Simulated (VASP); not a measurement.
```yaml
crystal:
  lattice:
    - [0.00000, 3.08251, 3.08251]
    - [3.08251, 0.00000, 3.08251]
    - [3.08251, 3.08251, 0.00000]
  atoms:
    - { symbol: Os, position: [0.00000, 0.00000, 0.00000] }
    - { symbol: Ge, position: [0.25000, 0.25000, 0.25000] }
    - { symbol: Ge, position: [0.75000, 0.75000, 0.75000] }
```

The base run (VASP): PBE GGA, plane waves, VASP's PBE PAW potentials (set 64). Numerical set-up: 400 eV cut-off, 8×8×8 Γ-centred mesh, first-order Methfessel-Paxton smearing of 0.10 eV, potentials Os Ge_d.

The base run took about 40 core-seconds. Times come from single runs on busy shared machines, so they are rough: good to a factor of about 2.

Pressures at a finite cut-off, here 400 eV, hold a Pulay part, which wasn't tested here.

```tsv
setting	cost over the base run	electronic steps	pressure (GPa)
base run	reference	14	-10.91
GGA = RP	within a factor of 2	14	-8.85
GGA = RE	within a factor of 2	14	-9.43
IVDW = 11	within a factor of 2	14	-13.75
GGA = 91	within a factor of 2	14	-10.25
AGGAC = 0.0, GGA = BO, LUSE_VDW = .TRUE., PARAM1 = 0.1833333333, PARAM2 = 0.22	within a factor of 2	13	-10.21
GGA removed, LMIXTAU = .TRUE., METAGGA = TPSS	[?]	[?]	[?]
```

Question: Some entries are withheld; supply them.

Answer: 
- GGA removed, LMIXTAU = .TRUE., METAGGA = TPSS, cost over the base run: about 6 times
- GGA removed, LMIXTAU = .TRUE., METAGGA = TPSS, electronic steps: 18
- GGA removed, LMIXTAU = .TRUE., METAGGA = TPSS, pressure (GPa): -16.99

Left out are runs that failed, have no time on record or changed the cell.

The structure was generated: Ge2Os was put into the fluorite type (Fm-3m), which need not be its known phase. The cell was not relaxed at this level.
